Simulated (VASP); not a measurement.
Output of a VASP run:

### OUTCAR
```
 ion  position               nearest neighbor table
   1  0.000  0.000  0.000-   2 2.88   2 2.88   2 2.88   2 2.88
   2  0.250  0.250  0.250-   1 2.88   1 2.88   1 2.88   1 2.88
  LATTYP: Found a face centered cubic cell.
 ALAT       =     6.6486520504
 Subroutine PRICEL returns:
 Original cell was already a primitive cell.
 Subroutine GETGRP returns: Found 48 space group operations
The static configuration has the point symmetry T_d .
 The point group associated with its full space group is O_h .
The dynamic configuration has the point symmetry T_d .
 Subroutine INISYM returns: Found 48 space group operations
 Subroutine IBZKPT returns following result:
 Found     47 irreducible k-points:

 Following reciprocal coordinates:
            Coordinates               Weight
  0.000000  0.000000  0.000000      1.000000
  0.100000  0.000000  0.000000      8.000000
  0.200000  0.000000  0.000000      8.000000
  0.300000  0.000000  0.000000      8.000000
  0.400000  0.000000  0.000000      8.000000
  0.500000  0.000000  0.000000      4.000000
  0.100000  0.100000  0.000000      6.000000
  0.200000  0.100000  0.000000     24.000000
  0.300000  0.100000  0.000000     24.000000
  0.400000  0.100000  0.000000     24.000000
  0.500000  0.100000  0.000000     24.000000
 -0.400000  0.100000  0.000000     24.000000
 -0.300000  0.100000  0.000000     24.000000
 -0.200000  0.100000  0.000000     24.000000
 -0.100000  0.100000  0.000000     12.000000
  0.200000  0.200000  0.000000      6.000000
  0.300000  0.200000  0.000000     24.000000
  0.400000  0.200000  0.000000     24.000000
  0.500000  0.200000  0.000000     24.000000
 -0.400000  0.200000  0.000000     24.000000
 -0.300000  0.200000  0.000000     24.000000
 -0.200000  0.200000  0.000000     12.000000
  0.300000  0.300000  0.000000      6.000000
  0.400000  0.300000  0.000000     24.000000
  0.500000  0.300000  0.000000     24.000000
 -0.400000  0.300000  0.000000     24.000000
 -0.300000  0.300000  0.000000     12.000000
  0.400000  0.400000  0.000000      6.000000
  0.500000  0.400000  0.000000     24.000000
 -0.400000  0.400000  0.000000     12.000000
  0.500000  0.500000  0.000000      3.000000
  0.300000  0.200000  0.100000     24.000000
  0.400000  0.200000  0.100000     48.000000
  0.500000  0.200000  0.100000     48.000000
 -0.400000  0.200000  0.100000     24.000000
  0.400000  0.300000  0.100000     24.000000
  0.500000  0.300000  0.100000     48.000000
 -0.400000  0.300000  0.100000     48.000000
 -0.300000  0.300000  0.100000     48.000000
 -0.200000  0.300000  0.100000     24.000000
   k-points           NKPTS =     47   k-points in BZ     NKDIM =     47   number of bands    NBANDS=     18
   number of dos      NEDOS =    301   number of ions     NIONS =      2
   total plane-waves  NPLWV =  46656
   dimension x,y,z NGX =    36 NGY =   36 NGZ =   36
   dimension x,y,z NGXF=    72 NGYF=   72 NGZF=   72
   ions per type =               2
   PREC   = accura    normal or accurate (medium, high low for compatibility)
   ISTART =      0    job   : 0-new  1-cont  2-samecut
   ICHARG =      2    charge: 1-file 2-atom 10-const
   ISPIN  =      1    spin polarized calculation?
   LNONCOLLINEAR =      F non collinear calculations
   LSORBIT =      F    spin-orbit coupling
   INIWAV =      1    electr: 0-lowe 1-rand  2-diag
   ENCUT  =  520.0 eV  38.22 Ry    6.18 a.u.   8.74  8.74  8.74*2*pi/ulx,y,z
   NELM   =    100;   NELMIN=  2; NELMDL= -5     # of ELM steps
   EDIFF  = 0.1E-06   stopping-criterion for ELM
   LREAL  =      F    real-space projection
   NLSPLINE    = F    spline interpolate recip. space projectors
   LMAXMIX     =    4 max onsite mixed and CHGCAR
   VOSKOWN=      0    Vosko Wilk Nusair interpolation
   EDIFFG = 0.1E-05   stopping-criterion for IOM
   NSW    =      0    number of steps for IOM
   NBLOCK =      1;   KBLOCK =      1    inner block; outer block
...
```

### OSZICAR
```
       N       E                     dE             d eps       ncg     rms          rms(c)
DAV:   1     0.206508564261E+03    0.20651E+03   -0.15073E+04  1692   0.217E+03
DAV:   2     0.117604928368E+02   -0.19475E+03   -0.19233E+03  1694   0.439E+02
DAV:   3    -0.719366475077E+01   -0.18954E+02   -0.18838E+02  1966   0.145E+02
DAV:   4    -0.779573701597E+01   -0.60207E+00   -0.60094E+00  1902   0.282E+01
DAV:   5    -0.781902720384E+01   -0.23290E-01   -0.23289E-01  2288   0.514E+00    0.299E+00
DAV:   6    -0.777557784761E+01    0.43449E-01   -0.39346E-02  2128   0.304E+00    0.171E+00
DAV:   7    -0.775550055467E+01    0.20077E-01   -0.48660E-02  2010   0.285E+00    0.181E-01
DAV:   8    -0.775677660411E+01   -0.12760E-02   -0.64798E-03  1778   0.108E+00    0.616E-02
DAV:   9    -0.775718653182E+01   -0.40993E-03   -0.55540E-04  2110   0.158E-01    0.154E-02
DAV:  10    -0.775721104192E+01   -0.24510E-04   -0.46706E-05  1946   0.670E-02    0.602E-03
DAV:  11    -0.775721516688E+01   -0.41250E-05   -0.48059E-06  1774   0.162E-02    0.814E-04
DAV:  12    -0.775721532350E+01   -0.15662E-06   -0.35599E-07  1560   0.467E-03    0.513E-04
DAV:  13    -0.775721531345E+01    0.10051E-07   -0.45143E-08  1276   0.189E-03
   1 F= -.77572153E+01 E0= -.77570076E+01  d E =-.623067E-03
```

File OUTCAR:
```
------------------------ aborting loop because EDIFF is reached ----------------------------------------
  FORCE on cell =-STRESS in cart. coord.  units (eV):
  Direction    XX          YY          ZZ          XY          YZ          ZX
  --------------------------------------------------------------------------------------
  Total       -0.0046894     -0.0046894     -0.0046894      0.0000000      0.0000000      0.0000000
  in kB       -0.1022558     -0.1022558     -0.1022558      0.0000000      0.0000000      0.0000000
  external PRESSURE =      -0.1022558 kB  Pullay stress =       0.0000000 kB
  volume of cell :       73.48
      direct lattice vectors                 reciprocal lattice vectors
     0.000000000  3.324326025  3.324326025    -0.150406427  0.150406427  0.150406427
     3.324326025  0.000000000  3.324326025     0.150406427 -0.150406427  0.150406427
     3.324326025  3.324326025  0.000000000     0.150406427  0.150406427 -0.150406427
 POSITION                                       TOTAL-FORCE (eV/Angst)
 -----------------------------------------------------------------------------------
      0.00000      0.00000      0.00000        -0.000000     -0.000000     -0.000000
      1.66216      1.66216      1.66216         0.000000      0.000000      0.000000
 -----------------------------------------------------------------------------------
    total drift:                                0.000000      0.000000      0.000000
  FREE ENERGIE OF THE ION-ELECTRON SYSTEM (eV)
  ---------------------------------------------------
  free  energy   TOTEN  =        -7.7572153134 eV

  energy  without entropy=       -7.7565922467  energy(sigma->0) =       -7.75700762
```
(Selected blocks of OUTCAR.)

**POSCAR**
```
Sn
1
    0.0000000000     3.3243260252     3.3243260252
    3.3243260252     0.0000000000     3.3243260252
    3.3243260252     3.3243260252     0.0000000000
Sn
2
Direct
  0.0000000000   0.0000000000   0.0000000000
  0.2500000000   0.2500000000   0.2500000000
```

Problem. Write an INCAR and KPOINTS that could have produced this output.

Solution. This is not unique; one that fits is the input of the run itself, PW91 GGA, plane waves, VASP's PBE PAW potentials (set 64).

INCAR:
```
LREAL = .FALSE.   ! projection in real space or not
SYSTEM = Sn
PREC = Accurate
ISIF = 2   ! forces and stress, cell fixed
ENCUT = 520
NELM = 100   ! most electronic steps
LCHARG = .FALSE.
ISMEAR = 1
LMAXMIX = 4
GGA = 91
SIGMA = 0.1   ! width (eV)
LASPH = .TRUE.
EDIFF = 1E-7
ALGO = Normal
LWAVE = .FALSE.
```

### KPOINTS
```
Automatic mesh
0
G
  10 10 10
```

POTCAR, in this order: Sn_d (PBE.64 set). Program: vasp_std.

The compound is Sn in the diamond structure, grey tin, stable below 13 °C. It was relaxed first, which changed the volume by +8 %.
